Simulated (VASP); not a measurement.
# LuSb (Fm-3m) in VASP: a series of runs

LuSb is run at these levels: r2SCAN; tasks: single point, relaxation of cell and atoms.

All numbers are computed with VASP 6.6.1; they aren't measurements. Logs are shortened: lines on timing, memory, paths and dates and some standing lists are left out, and cuts for length are marked.

**1. The cell of the first run**

It takes space group Fm-3m (No. 225, cubic). Conventional cell: a = 5.560 Å, b = 5.560 Å, c = 5.560 Å, α = 90.00°, β = 90.00°, γ = 90.00°. Within 3.7 Å of Lu (site symmetry m-3m) lie 6 Sb at 2.78 Å. Sb (site symmetry m-3m) has 6 Lu at 2.78 Å within 3.7 Å.

**2. Single point, r2SCAN**

POSCAR

```
LuSb
1.0
    0.0000000000      2.7799381514      2.7799381514
    2.7799381514      0.0000000000      2.7799381514
    2.7799381514      2.7799381514      0.0000000000
Lu Sb
1 1
Direct
    0.0000000000      0.0000000000      0.0000000000
    0.5000000000      0.5000000000      0.5000000000
```

INCAR.step1

```
SYSTEM = LuSb
PREC = Accurate
ENCUT = 660
ISMEAR = -1
SIGMA = 0.1
LREAL = .False.
LASPH = .True.
NELM = 120
NBANDS = 22
GGA = PE
ALGO = Normal
EDIFF = 1E-5
LWAVE = .True.
LCHARG = .False.
GGA_COMPAT = .False.
```

INCAR.step2

```
SYSTEM = LuSb
PREC = Accurate
ENCUT = 660
EDIFF = 1E-6
ISMEAR = -1
SIGMA = 0.1
LREAL = .False.
LASPH = .True.
NELM = 120
ALGO = Normal
ISIF = 2
LWAVE = .False.
LCHARG = .False.
METAGGA = R2SCAN
LMIXTAU = .True.
NBANDS = 22
ISTART = 1
GGA_COMPAT = .False.
```

KPOINTS

```
Automatic mesh
0
Gamma
  5 5 5
  0 0 0
```

Potentials or basis: VASP PAW PBE potentials, release 64 (Lu, Sb).

The run is started by

```
$ cat potpaw_PBE.64/Lu/POTCAR potpaw_PBE.64/Sb/POTCAR > POTCAR
$ cp INCAR.step1 INCAR
$ mpirun -np 1 vasp_std > vasp.out
$ cp INCAR.step2 INCAR
$ mpirun -np 1 vasp_std > vasp.out
```

OUTCAR:

```text
SYSTEM = LuSb
   PREC = Accurate
   ENCUT = 660
   EDIFF = 1E-6
   ISMEAR = -1
   LREAL = .False.
   LASPH = .True.
   NELM = 120
   ISIF = 2
   METAGGA = R2SCAN
   ISTART = 1

 ion  position               nearest neighbor table
   1  0.000  0.000  0.000-   2 2.78   2 2.78   2 2.78   2 2.78   2 2.78   2 2.78
   2  0.500  0.500  0.500-   1 2.78   1 2.78   1 2.78   1 2.78   1 2.78   1 2.78

  LATTYP: Found a face centered cubic cell.
 ALAT       =     5.5598763028

  Lattice vectors:

 A1 = (   0.0000000000,   2.7799381514,   2.7799381514)
 A2 = (   2.7799381514,   0.0000000000,   2.7799381514)
 A3 = (   2.7799381514,   2.7799381514,   0.0000000000)

Analysis of symmetry for initial positions (statically):
=====================================================================
 Subroutine PRICEL returns:
 Original cell was already a primitive cell.

 Routine SETGRP: Setting up the symmetry group for a
 face centered cubic supercell.

 Subroutine GETGRP returns: Found 48 space group operations
 (whereof 48 operations were pure point group operations)
 out of a pool of 48 trial point group operations.

The static configuration has the point symmetry O_h .

Analysis of symmetry for dynamics (positions and initial velocities):
=====================================================================
 Subroutine PRICEL returns:
 Original cell was already a primitive cell.

 Routine SETGRP: Setting up the symmetry group for a
 face centered cubic supercell.

 Subroutine GETGRP returns: Found 48 space group operations
 (whereof 48 operations were pure point group operations)
 out of a pool of 48 trial point group operations.

The dynamic configuration has the point symmetry O_h .

 Subroutine INISYM returns: Found 48 space group operations
 (whereof 48 operations are pure point group operations),
 and found     1 'primitive' translations

----------------------------------------------------------------------------------------

                                     Primitive cell

  volume of cell :      42.9670

  direct lattice vectors                    reciprocal lattice vectors
     0.000000000  2.779938151  2.779938151    -0.179860117  0.179860117  0.179860117
     2.779938151  0.000000000  2.779938151     0.179860117 -0.179860117  0.179860117
     2.779938151  2.779938151  0.000000000     0.179860117  0.179860117 -0.179860117

  length of vectors
     3.931426236  3.931426236  3.931426236     0.311526860  0.311526860  0.311526860

  position of ions in fractional coordinates (direct lattice)
     0.000000000  0.000000000  0.000000000
     0.500000000  0.500000000  0.500000000

  ion indices of the primitive-cell ions
   primitive index   ion index
                 1           1
                 2           2

----------------------------------------------------------------------------------------

 KPOINTS: Automatic mesh

Automatic generation of k-mesh.
 Grid dimensions read from file:
 generate k-points for:    5    5    5

 Generating k-lattice:

  Cartesian coordinates                     Fractional coordinates (reciprocal lattice)
    -0.035972023  0.035972023  0.035972023     0.200000000  0.000000000  0.000000000
     0.035972023 -0.035972023  0.035972023     0.000000000  0.200000000  0.000000000
     0.035972023  0.035972023 -0.035972023     0.000000000  0.000000000  0.200000000

  Length of vectors
     0.062305372  0.062305372  0.062305372

  Shift w.r.t. Gamma in fractional coordinates (k-lattice)
     0.000000000  0.000000000  0.000000000

 Subroutine IBZKPT returns following result:
 ===========================================

 Found     10 irreducible k-points:

 Following reciprocal coordinates:
            Coordinates               Weight
  0.000000  0.000000  0.000000      1.000000
  0.200000  0.000000  0.000000      8.000000
  0.400000  0.000000  0.000000      8.000000
  0.200000  0.200000  0.000000      6.000000
  0.400000  0.200000  0.000000     24.000000
 -0.400000  0.200000  0.000000     24.000000
 -0.200000  0.200000  0.000000     12.000000
  0.400000  0.400000  0.000000      6.000000
 -0.400000  0.400000  0.000000     12.000000
 -0.400000  0.400000  0.200000     24.000000
   k-points           NKPTS =     10   k-points in BZ     NKDIM =     10   number of bands    NBANDS=     22
   number of dos      NEDOS =    301   number of ions     NIONS =      2
   total plane-waves  NPLWV =  46656
   dimension x,y,z NGX =    36 NGY =   36 NGZ =   36
   dimension x,y,z NGXF=    72 NGYF=   72 NGZF=   72
   ions per type =               1   1
   NGX,Y,Z   is equivalent  to a cutoff of  15.22, 15.22, 15.22 a.u.
   NGXF,Y,Z  is equivalent  to a cutoff of  30.45, 30.45, 30.45 a.u.
 SYSTEM =  LuSb
   PREC   = accura    normal or accurate (medium, high low for compatibility)
   ISTART =      1    job   : 0-new  1-cont  2-samecut
   ICHARG =      0    charge: 1-file 2-atom 10-const
   ISPIN  =      1    spin polarized calculation?
   LNONCOLLINEAR =      F non collinear calculations
   LSORBIT =      F    spin-orbit coupling
   LASPH  =      T    aspherical Exc in radial PAW
   ENCUT  =  660.0 eV  48.51 Ry    6.96 a.u.   8.24  8.24  8.24*2*pi/ulx,y,z
   NELM   =    120;   NELMIN=  2; NELMDL=  0     # of ELM steps
   EDIFF  = 0.1E-05   stopping-criterion for ELM
   LREAL  =      F    real-space projection
   EDIFFG = 0.1E-04   stopping-criterion for IOM
   NSW    =      0    number of steps for IOM
   IBRION =     -1    ionic relax: 0-MD 1-quasi-New 2-CG
   NFREE  =      0    steps in history (QN), initial steepest desc. (CG)
   ISIF   =      2    stress and relaxation
   ISYM   =      2    0-nonsym 1-usesym 2-fastsym
   POTIM  = 0.5000    time-step for ionic-motion
   TEBEG  =    0.0;   TEEND  =   0.0 temperature during run
   PSTRESS=    0.0 pullay stress
   NELECT =      30.0000    total number of electrons
   NUPDOWN=      -1.0000    fix difference up-down
   EMIN   =  10.00;   EMAX   =-10.00  energy-range for DOS
   EFERMI =   0.00;   METHOD = LEGACY
   ISMEAR =    -1;   SIGMA  =   0.10  broadening in eV -4-tet -1-fermi 0-gaus
   EFERMI_NEDOS =   21; number of points for ismear=-14 and -15
   IALGO  =     38    algorithm
   IMIX   =      4    mixing-type and parameters
     AMIX     =   0.40;   BMIX     =  1.00
     AMIX_MAG =   1.60;   BMIX_MAG =  1.00
  volume/ion in A,a.u.               =      21.48       144.98
  Fermi-wavevector in a.u.,A,eV,Ry     =   1.452346  2.744536 28.698893  2.109309
  Thomas-Fermi vector in A             =   2.569739
   LORBIT       =      0    0 simple, 1 ext, 2 COOP (PROOUT), +10 PAW based schemes
   METAGGA = R2SCAN    functional components
   LHFCALC =     F    Hartree Fock is set to
   AEXX    =    0.0000 exact exchange contribution
   IVDW    =     0    specifies the selected vdW correction
   LEPSILON=     F    determine dielectric tensor
   LRPA    =     F    only Hartree local field effects (RPA)
 non-spin polarized calculation
  energy-cutoff  :      660.00
  volume of cell :       42.97
 maximum number of plane-waves:      1664
 NGX is ok and might be reduce to    36
   NGX = 17   NGY = 17   NGZ = 17

 number of electron      30.0000003 magnetization

 Free energy of the ion-electron system (eV)
  ---------------------------------------------------
  ext. energy  EPLUGINS =         0.00000000
  ---------------------------------------------------
  free energy    TOTEN  =       -65.14674886 eV

  energy without entropy =      -65.13403455  energy(sigma->0) =      -65.14039170

 E-fermi :   6.9029     XC(G=0): -12.3972

 val. band max:        6.7905849892   @ k =   0.2000   0.2000   0.0000
 cond. band min:       7.3373553126   @ k =   0.2000   0.2000   0.0000
 fundamental gap:      0.5467703234
 Fermi energy:         6.9029183458

 k-point     1 :       0.0000    0.0000    0.0000
  band No.  band energies     occupation
      1     -50.4192      2.00000
      2     -20.5063      2.00000
      3     -20.5063      2.00000
      4     -20.5063      2.00000
      5      -5.0402      2.00000
      6       2.1495      2.00000
[... 14 lines left out ...]
     21      14.5516      0.00000
     22      14.6527      0.00000

 k-point     2 :       0.2000    0.0000    0.0000
  band No.  band energies     occupation
      1     -50.4170      2.00000
      2     -20.5816      2.00000
      3     -20.5063      2.00000
      4     -20.5063      2.00000
      5      -4.3368      2.00000
      6       2.1224      2.00000
[... 14 lines left out ...]
     21      16.1064      0.00000
     22      16.5938      0.00000

 k-point     3 :       0.4000    0.0000    0.0000
  band No.  band energies     occupation
      1     -50.4134      2.00000
      2     -20.6996      2.00000
      3     -20.5062      2.00000
      4     -20.5062      2.00000
      5      -2.6397      2.00000
      6       1.6047      2.00000
[... 14 lines left out ...]
     21      15.1623      0.00000
     22      17.3227      0.00000

 k-point     4 :       0.2000    0.2000    0.0000
  band No.  band energies     occupation
      1     -50.4161      2.00000
      2     -20.5632      2.00000
      3     -20.5296      2.00000
      4     -20.5296      2.00000
      5      -4.1764      2.00000
      6       2.1482      2.00000
[... 14 lines left out ...]
     21      16.8685      0.00000
     22      17.0722      0.00000

 k-point     5 :       0.4000    0.2000    0.0000
  band No.  band energies     occupation
      1     -50.4127      2.00000
      2     -20.6541      2.00000
      3     -20.5393      2.00000
      4     -20.5372      2.00000
      5      -3.0335      2.00000
      6       2.0843      2.00000
[... 14 lines left out ...]
     21      15.0409      0.00000
     22      17.3626      0.00000

 k-point     6 :      -0.4000    0.2000    0.0000
  band No.  band energies     occupation
      1     -50.4115      2.00000
      2     -20.6856      2.00000
      3     -20.5651      2.00000
      4     -20.5187      2.00000
      5      -2.2536      2.00000
      6       1.7242      2.00000
[... 14 lines left out ...]
     21      14.6176      0.00000
     22      17.9114      0.00000

 k-point     7 :      -0.2000    0.2000    0.0000
  band No.  band energies     occupation
      1     -50.4141      2.00000
      2     -20.6300      2.00000
      3     -20.5568      2.00000
      4     -20.4995      2.00000
      5      -3.3668      2.00000
      6       2.0815      2.00000
[... 14 lines left out ...]
     21      16.3714      0.00000
     22      17.1479      0.00000

 k-point     8 :       0.4000    0.4000    0.0000
  band No.  band energies     occupation
      1     -50.4105      2.00000
      2     -20.6601      2.00000
      3     -20.5686      2.00000
      4     -20.5686      2.00000
      5      -2.9646      2.00000
      6       2.1763      2.00000
[... 14 lines left out ...]
     21      15.1083      0.00000
     22      19.9206      0.00000

 k-point     9 :      -0.4000    0.4000    0.0000
  band No.  band energies     occupation
      1     -50.4097      2.00000
      2     -20.6577      2.00000
      3     -20.6066      2.00000
      4     -20.5572      2.00000
      5      -2.5596      2.00000
      6       2.1611      2.00000
[... 14 lines left out ...]
     21      15.8572      0.00000
     22      18.8359      0.00000

 k-point    10 :      -0.4000    0.4000    0.2000
  band No.  band energies     occupation
      1     -50.4104      2.00000
      2     -20.6496      2.00000
      3     -20.6022      2.00000
      4     -20.5503      2.00000
      5      -2.4520      2.00000
      6       2.1400      2.00000
[... 14 lines left out ...]
     21      15.9123      0.00000
     22      18.2051      0.00000

------------------------ aborting loop because EDIFF is reached ----------------------------------------

  FORCE on cell =-STRESS in cart. coord.  units (eV):
  Direction    XX          YY          ZZ          XY          YZ          ZX
  --------------------------------------------------------------------------------------
  -------------------------------------------------------------------------------------
  Total        8.2096906      8.2096906      8.2096906      0.0000000     -0.0000000      0.0000000
  in kB      306.1272392    306.1272392    306.1272392      0.0000000     -0.0000000      0.0000000
  external PRESSURE =     306.1272392 kB  Pullay stress =       0.0000000 kB

 VOLUME and BASIS-vectors are now :
 -----------------------------------------------------------------------------
  energy-cutoff  :      660.00
  volume of cell :       42.97
      direct lattice vectors                 reciprocal lattice vectors
     0.000000000  2.779938151  2.779938151    -0.179860117  0.179860117  0.179860117
     2.779938151  0.000000000  2.779938151     0.179860117 -0.179860117  0.179860117
     2.779938151  2.779938151  0.000000000     0.179860117  0.179860117 -0.179860117

 POSITION                                       TOTAL-FORCE (eV/Angst)
 -----------------------------------------------------------------------------------
      0.00000      0.00000      0.00000         0.000000      0.000000      0.000000
      2.77994      2.77994      2.77994         0.000000      0.000000      0.000000
 -----------------------------------------------------------------------------------
    total drift:                               -0.000000     -0.000000      0.000000

  FREE ENERGIE OF THE ION-ELECTRON SYSTEM (eV)
  ---------------------------------------------------
  free  energy   TOTEN  =       -65.1467488551 eV

  energy  without entropy=      -65.1340345521  energy(sigma->0) =      -65.14039170
```

Run time: 43 s. Hardware: 1 thread of AMD EPYC 9R45 (Zen 5), shared host; peak memory 0.2 GiB.

Results:

```
Free energy            : -65.1467 eV
Pressure               : 30.6 GPa
Band gap on the k mesh : zero (bands 15 and 16 overlap by 1.98 eV)
```

Caveat: the k points lie up to 0.39 Å⁻¹ apart, too coarse for converged energies and pressures of a metal; the PAW data sets were made with another functional, which shifts forces and pressure a little; spin-orbit coupling is left out, which moves the levels of the heavy elements.

**3. Single point, r2SCAN**

This run uses another cell than the first one, of 22.91 Å³/atom.

POSCAR

```
LuSb
1.0
    0.0000000000      2.8402852955      2.8402852955
    2.8402852955      0.0000000000      2.8402852955
    2.8402852955      2.8402852955      0.0000000000
Lu Sb
1 1
Direct
    0.0000000000      0.0000000000      0.0000000000
    0.5000000000      0.5000000000      0.5000000000
```

INCAR.step1

```
SYSTEM = LuSb
PREC     = Accurate       ! precision mode
ENCUT    = 660            ! plane-wave cutoff, eV
ISMEAR   = -1             ! smearing method
SIGMA    = 0.1            ! smearing width, eV
LREAL    = .False.        ! projectors in reciprocal space
LASPH    = .True.         ! aspherical terms in the spheres
NELM     = 120            ! most SCF steps
NBANDS   = 22             ! bands
GGA      = PE             ! functional
ALGO     = Normal         ! electronic algorithm
EDIFF    = 1E-5           ! SCF threshold, eV
LWAVE    = .True.         ! write WAVECAR
LCHARG   = .False.        ! write CHGCAR
GGA_COMPAT= .False.
```

INCAR.step2

```
SYSTEM = LuSb
PREC     = Accurate       ! precision mode
ENCUT    = 660            ! plane-wave cutoff, eV
EDIFF    = 1E-6           ! SCF threshold, eV
ISMEAR   = -1             ! smearing method
SIGMA    = 0.1            ! smearing width, eV
LREAL    = .False.        ! projectors in reciprocal space
LASPH    = .True.         ! aspherical terms in the spheres
NELM     = 120            ! most SCF steps
ALGO     = Normal         ! electronic algorithm
ISIF     = 2              ! what is computed and relaxed
LWAVE    = .False.        ! write WAVECAR
LCHARG   = .False.        ! write CHGCAR
METAGGA  = R2SCAN         ! meta-GGA
LMIXTAU  = .True.       
NBANDS   = 22             ! bands
ISTART   = 1            
GGA_COMPAT= .False.
```

KPOINTS

```
regular mesh
0
Gamma
  5 5 5
  0 0 0
```

Potentials or basis: VASP PAW PBE potentials, release 64 (Lu, Sb).

The run is started by

```
$ cat potpaw_PBE.64/Lu/POTCAR potpaw_PBE.64/Sb/POTCAR > POTCAR
$ cp INCAR.step1 INCAR
$ mpirun -np 1 vasp_std > vasp.out
$ cp INCAR.step2 INCAR
$ mpirun -np 1 vasp_std > vasp.out
```

It took 44 s on 1 thread of AMD EPYC 9R45 (Zen 5), shared host; peak memory 0.2 GiB.

It converged, with:

```
Free energy            : -65.6025 eV
Pressure               : 20.6 GPa
Band gap on the k mesh : zero (bands 15 and 16 overlap by 2.03 eV)
```

Levels at points of the mesh, in eV from the Fermi level:
```csv
k point,band 12,band 13,band 14,band 15,band 16,band 17,band 18,band 19
"(0.00, 0.00, 0.00)",-4.72,1.60,1.60,1.60,1.65,1.65,1.65,2.56
```

Caveat: the k points lie up to 0.38 Å⁻¹ apart, too coarse for converged energies and pressures of a metal; the PAW data sets were made with another functional, which shifts forces and pressure a little; spin-orbit coupling is left out, which moves the levels of the heavy elements.

**4. Single point, r2SCAN**

This run uses another cell than the first one, of 24.90 Å³/atom.

POSCAR

```
LuSb
1.0
    0.0000000000      2.9202976914      2.9202976914
    2.9202976914      0.0000000000      2.9202976914
    2.9202976914      2.9202976914      0.0000000000
Lu Sb
1 1
Direct
    0.0000000000      0.0000000000      0.0000000000
    0.5000000000      0.5000000000      0.5000000000
```

INCAR.step1

```
ALGO     = Normal         # electronic algorithm
EDIFF    = 1E-5           # SCF threshold, eV
ENCUT    = 660            # plane-wave cutoff, eV
GGA      = PE             # functional
GGA_COMPAT= F            
ISMEAR   = -1             # smearing method
LASPH    = T              # aspherical terms in the spheres
LCHARG   = F              # write CHGCAR
LREAL    = F              # projectors in reciprocal space
LWAVE    = T              # write WAVECAR
NBANDS   = 22             # bands
NELM     = 120            # most SCF steps
PREC     = Accurate       # precision mode
SIGMA    = 0.1            # smearing width, eV
```

INCAR.step2

```
ALGO     = Normal         # electronic algorithm
EDIFF    = 1E-6           # SCF threshold, eV
ENCUT    = 660            # plane-wave cutoff, eV
GGA_COMPAT= F            
ISIF     = 2              # what is computed and relaxed
ISMEAR   = -1             # smearing method
ISTART   = 1            
LASPH    = T              # aspherical terms in the spheres
LCHARG   = F              # write CHGCAR
LMIXTAU  = T            
LREAL    = F              # projectors in reciprocal space
LWAVE    = F              # write WAVECAR
METAGGA  = R2SCAN         # meta-GGA
NBANDS   = 22             # bands
NELM     = 120            # most SCF steps
PREC     = Accurate       # precision mode
SIGMA    = 0.1            # smearing width, eV
```

KPOINTS

```
k-points
0
Gamma
  5 5 5
```

The run is started by

```
$ cat potpaw_PBE.64/Lu/POTCAR potpaw_PBE.64/Sb/POTCAR > POTCAR
$ cp INCAR.step1 INCAR
$ mpirun -np 1 vasp_std > vasp.out
$ cp INCAR.step2 INCAR
$ mpirun -np 1 vasp_std > vasp.out
```

Run time: 43 s. Hardware: 1 thread of AMD EPYC 9R45 (Zen 5), shared host; peak memory 0.2 GiB.

The run converged. Its results:

| Property | Result |
| --- | --- |
| Free energy | -65.9843 eV |
| Pressure | 10.4 GPa |
| Band gap on the k mesh | zero (bands 15 and 16 overlap by 1.55 eV) |

Levels at points of the mesh, in eV from the Fermi level:
| k point | band 13 | band 14 | band 15 | band 16 | band 17 | band 18 |
| --- | --- | --- | --- | --- | --- | --- |
| (0.00, 0.00, 0.00) | 1.38 | 1.38 | 1.38 | 1.67 | 1.67 | 1.67 |

Caveat: the k points lie up to 0.37 Å⁻¹ apart, too coarse for converged energies and pressures of a metal; the PAW data sets were made with another functional, which shifts forces and pressure a little; spin-orbit coupling is left out, which moves the levels of the heavy elements.

(Part 1 of 2 ends here.)

The gap in the log of VASP goes by the Fermi energy; the results here count the filled bands.